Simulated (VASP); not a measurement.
# FeC17: core-level shifts

Which atoms of FeC17 bind their core electrons more tightly, and does the hole change the order?

Method: PBEsol, spin-polarised from a ferromagnetic start; plane waves and PAW (Fe, C), in the first sound run; inputs show where later runs differ, in VASP 6.6.1.

**1. The starting structure**

The cell holds 18 atoms: 1 Fe and 17 C. Its edges and angles: a = 7.401 Å, b = 7.401 Å, c = 14.635 Å, α = 90.0°, β = 90.0°, γ = 120.0°. It derives from C. In the sheet, Fe replaces an atom. Regions: centre, 4 atoms (1 Fe and 3 C); next shell, 9 atoms (9 C); far, 5 atoms (5 C). Vacuum lies along c.

**2. Relaxation**

The atoms are relaxed first inside the given cell, which is kept (ISIF = 0), since core levels depend on the positions.

INCAR reads:

```
SYSTEM = FeC17
PREC = Normal
ENCUT = 400
EDIFF = 1E-05
NELM = 100
ISMEAR = 0
SIGMA = 0.1
LREAL = Auto
ALGO = Fast
GGA = PS
NBANDS = 69
ISPIN = 2
MAGMOM = 3 0 0 0.3 0.3 0.3 0.3 0.3 0.3 0 0 0 0.3 0 0 0.3 0.3 0
LASPH = .TRUE.
LMAXMIX = 4
LORBIT = 11
LWAVE = .FALSE.
LCHARG = .FALSE.
NCORE = 8
IBRION = 2
NSW = 50
ISIF = 0
EDIFFG = -0.05
```

POSCAR reads:

```
FeC17
1.0
    7.4010000000      0.0000000000      0.0000000000
   -3.7005000000      6.4094540134      0.0000000000
    0.0000000000      0.0000000000     14.6346472873
Fe C
1 17
Direct
    0.7772570720      0.8883278090      0.5216830400
    0.2205405750      0.1068602130      0.4824348460
    0.2245693360      0.7765641000      0.4824336250
    0.4456315410      0.8887890200      0.4823195890
    0.8898563940      0.1131519520      0.4818573640
    0.1102166870      0.8909801750      0.4818243570
    0.7757287440      0.2215165150      0.4812150070
    0.7763825090      0.5517187670      0.4812127690
    0.5509284870      0.7746471800      0.4808438070
    0.4481642610      0.2240183270      0.4807892690
    0.2178535640      0.4391989870      0.4807596010
    0.1076924110      0.5501434370      0.4806500090
    0.4479486680      0.5590788230      0.4801737110
    0.5544416150      0.4472233840      0.4800064590
    0.8868160200      0.4440775830      0.4796813790
    0.8876882140      0.7750850180      0.4796134070
    0.1060240060      0.2190940870      0.4794485360
    0.5577015700      0.1090920660      0.4783169600
```

KPOINTS reads:

```
Automatic mesh
0
Gamma
3 3 1
0 0 0
```

Potentials, in the order of the species: Fe and C (PBE family, release 64).

Command:

```console
$ mpirun -np 8 vasp_std
```

What it wrote:

```text
[banner, memory and clock lines left out]
running    8 mpi-ranks, on    1 nodes
 distrk:  each k-point on    8 cores,    1 groups
 distr:  one band on    8 cores,    1 groups

 POSCAR found type information on POSCAR FeC
 POSCAR found :  2 types and      18 ions
|                                                                             |
|           W    W    AA    RRRRR   N    N  II  N    N   GGGG   !!!           |
|           W    W   A  A   R    R  NN   N  II  NN   N  G    G  !!!           |
|           W    W  A    A  R    R  N N  N  II  N N  N  G       !!!           |
|           W WW W  AAAAAA  RRRRR   N  N N  II  N  N N  G  GGG   !            |
|           WW  WW  A    A  R   R   N   NN  II  N   NN  G    G                |
|           W    W  A    A  R    R  N    N  II  N    N   GGGG   !!!           |
|                                                                             |
|     For optimal performance we recommend to set                             |
|       NCORE = 2 up to number-of-cores-per-socket                            |
|     NCORE specifies how many cores store one orbital (NPAR=cpu/NCORE).      |
|     This setting can greatly improve the performance of VASP for DFT.       |
|     The default, NCORE=1 might be grossly inefficient on modern             |
|     multi-core architectures or massively parallel machines. Do your        |
|     Unfortunately you need to use the default for GW and RPA                |
|     calculations (for HF NCORE is supported but not extensively tested      |
|     yet).                                                                   |
|                                                                             |

|                                                                             |
|               ----> ADVICE to this user running VASP <----                  |
|                                                                             |
|     You enforced a specific xc type in the INCAR file but a different       |
|     [... a line on the potential file left out ...]
|     I HOPE YOU KNOW WHAT YOU ARE DOING!                                     |
|                                                                             |

 LDA part: xc-table for (Slater+PW92), standard interpolation
 POSCAR, INCAR and KPOINTS ok, starting setup
 FFT: planning ... GRIDC
 FFT: planning ... GRID_SOFT
 FFT: planning ... GRID
 WAVECAR not read
 entering main loop
       N       E                     dE             d eps       ncg     rms          rms(c)
DAV:   1     0.564164252471E+03    0.56416E+03   -0.24965E+04  1420   0.691E+02
DAV:   2    -0.842752621948E+02   -0.64844E+03   -0.59241E+03  1963   0.214E+02
DAV:   3    -0.177138680762E+03   -0.92863E+02   -0.91329E+02  1792   0.858E+01
DAV:   4    -0.181077931209E+03   -0.39393E+01   -0.39212E+01  2008   0.242E+01
DAV:   5    -0.181161554371E+03   -0.83623E-01   -0.83320E-01  2032   0.275E+00    0.458E+01
RMM:   6    -0.191769823676E+03   -0.10608E+02   -0.14282E+02  1586   0.618E+01    0.713E+01
RMM:   7    -0.169267369107E+03    0.22502E+02   -0.28614E+01  1388   0.319E+01    0.232E+01
RMM:   8    -0.160984871622E+03    0.82825E+01   -0.13393E+01  1430   0.176E+01    0.176E+01
RMM:   9    -0.160326164140E+03    0.65871E+00   -0.71664E+00  1384   0.822E+00    0.641E+00
RMM:  10    -0.161731182631E+03   -0.14050E+01   -0.26189E+00  1572   0.587E+00    0.359E+00
RMM:  11    -0.163577789994E+03   -0.18466E+01   -0.92757E-01  1433   0.306E+00    0.227E+00
RMM:  12    -0.164355048529E+03   -0.77726E+00   -0.58388E-01  1383   0.164E+00    0.147E+00
RMM:  13    -0.164472859234E+03   -0.11781E+00   -0.17890E-01  1512   0.127E+00    0.157E+00
RMM:  14    -0.164586084078E+03   -0.11322E+00   -0.66326E-02  1386   0.574E-01    0.105E+00
RMM:  15    -0.164708170069E+03   -0.12209E+00   -0.69425E-02  1393   0.500E-01    0.477E-01
RMM:  16    -0.164732604506E+03   -0.24434E-01   -0.28433E-02  1483   0.281E-01    0.243E-01
RMM:  17    -0.164736376700E+03   -0.37722E-02   -0.90467E-03  1507   0.191E-01    0.120E-01
RMM:  18    -0.164737012495E+03   -0.63580E-03   -0.12112E-03  1494   0.889E-02    0.131E-01
RMM:  19    -0.164739154707E+03   -0.21422E-02   -0.48849E-04  1395   0.554E-02    0.121E-01
RMM:  20    -0.164742351368E+03   -0.31967E-02   -0.37492E-04  1388   0.459E-02    0.104E-01
RMM:  21    -0.164744653229E+03   -0.23019E-02   -0.32366E-04  1241   0.367E-02    0.578E-02
RMM:  22    -0.164745505323E+03   -0.85209E-03   -0.12014E-04  1169   0.214E-02    0.296E-02
RMM:  23    -0.164745939262E+03   -0.43394E-03   -0.42340E-05  1162   0.160E-02    0.850E-03
RMM:  24    -0.164746145622E+03   -0.20636E-03   -0.12710E-05  1057   0.924E-03    0.507E-03
RMM:  25    -0.164746280619E+03   -0.13500E-03   -0.97061E-06  1041   0.824E-03    0.887E-03
RMM:  26    -0.164746314400E+03   -0.33780E-04   -0.36145E-06   972   0.622E-03    0.484E-03
RMM:  27    -0.164746321979E+03   -0.75788E-05   -0.12014E-06   837   0.408E-03
   1 F= -.16474632E+03 E0= -.16473910E+03  d E =-.164746E+03  mag=     0.0022
 curvature:   0.00 expect dE= 0.000E+00 dE for cont linesearch  0.000E+00
 trial: gam= 0.00000 g(F)=  0.136E+02 g(S)=  0.000E+00 ort = 0.000E+00 (trialstep = 0.100E+01)
 search vector abs. value=  0.136E+02
 bond charge predicted
       N       E                     dE             d eps       ncg     rms          rms(c)
DAV:   1    -0.147378931026E+03    0.17367E+02   -0.20308E+03  1435   0.154E+02    0.196E+01
RMM:   2    -0.158967906876E+03   -0.11589E+02   -0.10676E+02  1382   0.440E+01    0.223E+01
RMM:   3    -0.167264579771E+03   -0.82967E+01   -0.32733E+01  1741   0.221E+01    0.405E+01
RMM:   4    -0.159386197897E+03    0.78784E+01   -0.50579E+00  1412   0.829E+00    0.126E+01
RMM:   5    -0.159424444900E+03   -0.38247E-01   -0.19046E+00  1697   0.314E+00    0.108E+01
RMM:   6    -0.159417178782E+03    0.72661E-02   -0.40961E-01  1469   0.214E+00    0.804E+00
RMM:   7    -0.158988408749E+03    0.42877E+00   -0.56428E-01  1490   0.180E+00    0.609E+00
RMM:   8    -0.157592230390E+03    0.13962E+01   -0.12173E+00  1478   0.278E+00    0.288E+00
RMM:   9    -0.158365843657E+03   -0.77361E+00   -0.32325E-01  1504   0.164E+00    0.164E+00
RMM:  10    -0.159008613365E+03   -0.64277E+00   -0.24854E-01  1430   0.105E+00    0.118E+00
RMM:  11    -0.159347365610E+03   -0.33875E+00   -0.98590E-02  1467   0.683E-01    0.973E-01
RMM:  12    -0.159422726712E+03   -0.75361E-01   -0.20006E-02  1598   0.338E-01    0.880E-01
RMM:  13    -0.159425421019E+03   -0.26943E-02   -0.31654E-03  1518   0.151E-01    0.873E-01
RMM:  14    -0.159426605055E+03   -0.11840E-02   -0.12875E-03  1499   0.120E-01    0.918E-01
RMM:  15    -0.159420567031E+03    0.60380E-02   -0.12480E-03  1513   0.120E-01    0.958E-01
RMM:  16    -0.159415726177E+03    0.48409E-02   -0.58358E-04  1419   0.658E-02    0.966E-01
RMM:  17    -0.159450370776E+03   -0.34645E-01   -0.30167E-03  1454   0.161E-01    0.965E-01
RMM:  18    -0.159445940513E+03    0.44303E-02   -0.25685E-04  1400   0.624E-02    0.974E-01
RMM:  19    -0.159474511955E+03   -0.28571E-01   -0.39496E-03  1526   0.204E-01    0.910E-01
RMM:  20    -0.159648645258E+03   -0.17413E+00   -0.79218E-02  2126   0.803E-01    0.659E-01
RMM:  21    -0.159743586871E+03   -0.94942E-01   -0.12838E-02  1873   0.366E-01    0.452E-01
RMM:  22    -0.159802660080E+03   -0.59073E-01   -0.68659E-03  1587   0.205E-01    0.307E-01
RMM:  23    -0.159839967971E+03   -0.37308E-01   -0.42437E-03  1575   0.139E-01    0.188E-01
RMM:  24    -0.159861155168E+03   -0.21187E-01   -0.17639E-03  1524   0.962E-02    0.184E-01
RMM:  25    -0.159867615971E+03   -0.64608E-02   -0.94956E-04  1505   0.104E-01    0.116E-01
RMM:  26    -0.159873172569E+03   -0.55566E-02   -0.51088E-04  1486   0.683E-02    0.455E-02
RMM:  27    -0.159874439616E+03   -0.12670E-02   -0.23162E-04  1442   0.511E-02    0.484E-02
RMM:  28    -0.159874778908E+03   -0.33929E-03   -0.50969E-05  1170   0.318E-02    0.360E-02
RMM:  29    -0.159875461846E+03   -0.68294E-03   -0.56419E-05  1170   0.202E-02    0.381E-02
RMM:  30    -0.159875708522E+03   -0.24668E-03   -0.13452E-04  1259   0.397E-02    0.215E-02
RMM:  31    -0.159875895004E+03   -0.18648E-03   -0.23022E-05  1123   0.173E-02    0.178E-02
RMM:  32    -0.159875895522E+03   -0.51826E-06   -0.12088E-05  1048   0.113E-02
   2 F= -.15987590E+03 E0= -.15986984E+03  d E =0.487043E+01  mag=     2.1005
[... from here on, the cycles between the ionic steps are left out ...]
   3 F= -.16652727E+03 E0= -.16652318E+03  d E =-.178095E+01  mag=     0.0133
   4 F= -.16653923E+03 E0= -.16653543E+03  d E =-.179290E+01  mag=     0.0007
   5 F= -.16630667E+03 E0= -.16630182E+03  d E =0.232560E+00  mag=    -0.0003
   6 F= -.16672388E+03 E0= -.16672001E+03  d E =-.184652E+00  mag=    -0.0000
   7 F= -.16686936E+03 E0= -.16686426E+03  d E =-.145485E+00  mag=     0.0000
   8 F= -.16687067E+03 E0= -.16686541E+03  d E =-.146792E+00  mag=     0.0000
   9 F= -.16698238E+03 E0= -.16697696E+03  d E =-.111712E+00  mag=     0.0000
  10 F= -.16702681E+03 E0= -.16702090E+03  d E =-.156136E+00  mag=    -0.0000
  11 F= -.16709485E+03 E0= -.16708840E+03  d E =-.680384E-01  mag=    -0.0000
  12 F= -.16709591E+03 E0= -.16708938E+03  d E =-.690996E-01  mag=    -0.0000
  13 F= -.16715325E+03 E0= -.16714541E+03  d E =-.573452E-01  mag=    -0.0001
  14 F= -.16716410E+03 E0= -.16715547E+03  d E =-.681926E-01  mag=    -0.0003
  15 F= -.16720183E+03 E0= -.16719251E+03  d E =-.377275E-01  mag=    -0.0025
  16 F= -.16720280E+03 E0= -.16719334E+03  d E =-.386978E-01  mag=    -0.0076
  17 F= -.16722831E+03 E0= -.16721876E+03  d E =-.255150E-01  mag=     0.0001
  18 F= -.16722839E+03 E0= -.16721884E+03  d E =-.255892E-01  mag=    -0.0008
  19 F= -.16723170E+03 E0= -.16722222E+03  d E =-.331147E-02  mag=    -0.0042
  20 F= -.16723174E+03 E0= -.16722224E+03  d E =-.335026E-02  mag=    -0.0077
  21 F= -.16723223E+03 E0= -.16722267E+03  d E =-.492819E-03  mag=     0.0003
 trial-energy change:   -0.000493  1 .order   -0.000449   -0.001674    0.000776
 step:   0.3743(harm=  0.3623)  dis= 0.00155  next Energy=  -167.232343 (dE=-0.606E-03)
 bond charge predicted
       N       E                     dE             d eps       ncg     rms          rms(c)
DAV:   1    -0.167232345083E+03   -0.12469E-03   -0.11040E-02  1568   0.383E-01    0.237E-02
RMM:   2    -0.167232350754E+03   -0.56704E-05   -0.14980E-04  1393   0.598E-02    0.282E-02
RMM:   3    -0.167232355355E+03   -0.46012E-05   -0.55302E-05  1325   0.358E-02
  22 F= -.16723236E+03 E0= -.16722287E+03  d E =-.618782E-03  mag=     0.0002
 curvature:  -0.24 expect dE=-0.122E-03 dE for cont linesearch -0.154E-05
 trial: gam= 0.21723 g(F)=  0.517E-03 g(S)=  0.000E+00 ort =-0.164E-03 (trialstep = 0.499E+00)
 search vector abs. value=  0.641E-03
 reached required accuracy - stopping structural energy minimisation
```

It took 3.5 min on 8 MPI ranks of Intel Xeon 6975P-C (Granite Rapids), shared host; peak memory 1.3 GiB; 28 min of CPU time.

Lines that name or quote the potential files are left out of all logs, and their timing lines are given in words.

(Part 1 of 4 ends here.)

[Lines on the potential files, build, host, timing and source positions are cut from VASP's logs without a mark.]

[Logs are printed without paths, hosts, clocks, repeated set-up lines and the standing remarks that a program may print on its own settings, such as how far it seeks lower states.]

[Hosts, paths, dates, database ids (printed as entryN), source tags and the programs' standing remarks are cut or masked in the printed files.]
